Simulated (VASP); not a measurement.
VASP runs on CaGa2As2 (space group R-3m) share one base input (LDA (Ceperley-Alder, Perdew-Zunger), plane waves, VASP's LDA PAW potentials (set 64)) and change the settings named in each case.

INCAR:
```
! general
SYSTEM  = Ca(GaAs)2
PREC    = Accurate
ENCUT   = 300
LREAL   = F   ! projection in real space or not
LASPH   = T   ! aspherical one-centre terms

! electronic loop
EDIFF   = 1E-6   ! SCF stop (eV)
NELM    = 100
ALGO    = Normal   ! blocked Davidson
LMAXMIX = 4   ! l cut-off of mixed one-centre charges

! smearing
ISMEAR  = -1   ! Fermi-Dirac
SIGMA   = 0.1   ! width (eV)

! ions
ISIF    = 2   ! forces and stress, cell fixed

! output
LWAVE   = F
LCHARG  = F
```

### KPOINTS
```
Automatic mesh
0
gamma
  5 5 5
```

### POSCAR
```
Ca(GaAs)2
1
    1.9946750000     1.1516260000     8.3312730000
   -1.9946750000     1.1516260000     8.3312730000
    0.0000000000    -2.3032520000     8.3312730000
Ca Ga As
1 2 2
Direct
  0.0000000000   0.0000000000   0.0000000000
  0.4513130000   0.4513130000   0.4513130000
  0.5486870000   0.5486870000   0.5486870000
  0.2562800000   0.2562800000   0.2562800000
  0.7437200000   0.7437200000   0.7437200000
```

POTCAR, in this order: Ca_sv Ga_d As (LDA.64 set). Program: vasp_std.

| change | E(σ→0) (eV/atom) | pressure (GPa) | largest force (eV/Å) | −TS (eV) |
|---|---|---|---|---|
| base run | -4.6843 | -2.74 | 0.079 | -0.0034 |
| GGA = PS, POTCAR Ca_sv Ga_d As (PBE.64 set) | -4.4327 | (withheld) | (withheld) | -0.0035 |
| GGA_COMPAT = .FALSE., LNONCOLLINEAR = .TRUE., LSORBIT = .TRUE., MAGMOM = 0.0 0.0 0.0 0.0 0.0 0.0 0.0 0.0 0.0 0.0 0.0 0.0 0.0 0.0 0.0, program vasp_ncl | -4.6924 | (withheld) | (withheld) | -0.0035 |
| KPOINTS 7×7×7 Γ-centred mesh | -4.6923 | -2.84 | 0.067 | -0.0050 |

### Question
What belongs in the gaps?

### Answer

- GGA_COMPAT = .FALSE., LNONCOLLINEAR = .TRUE., LSORBIT = .TRUE., MAGMOM = 0.0 0.0 0.0 0.0 0.0 0.0 0.0 0.0 0.0 0.0 0.0 0.0 0.0 0.0 0.0, program vasp_ncl, pressure (GPa): -2.78
- GGA_COMPAT = .FALSE., LNONCOLLINEAR = .TRUE., LSORBIT = .TRUE., MAGMOM = 0.0 0.0 0.0 0.0 0.0 0.0 0.0 0.0 0.0 0.0 0.0 0.0 0.0 0.0 0.0, program vasp_ncl, largest force (eV/Å): 0.078
- GGA = PS, POTCAR Ca_sv Ga_d As (PBE.64 set), pressure (GPa): -0.74
- GGA = PS, POTCAR Ca_sv Ga_d As (PBE.64 set), largest force (eV/Å): 0.063

Energies of different potentials or functionals have different zeros.  At 300 eV the pressure can carry a Pulay error. The 5×5×5 mesh isn't converged: going to 7×7×7 moves the pressure and the largest force by more than spin-orbit coupling does, so the spin-orbit shifts hold only at equal mesh and are too small to read much into.

Left out are runs that ran out of time, are held back, or changed the cell or the kind of run, fixed moments of cells without a moment, rows past the twelfth, gaps on odd meshes, pressures of charged cells and columns that move by less than the noise.

The structure comes from a computed database's CaGa2As2 entry; how it stands against other phases isn't given here. The cell was not relaxed at this level, forces remain on its atoms.
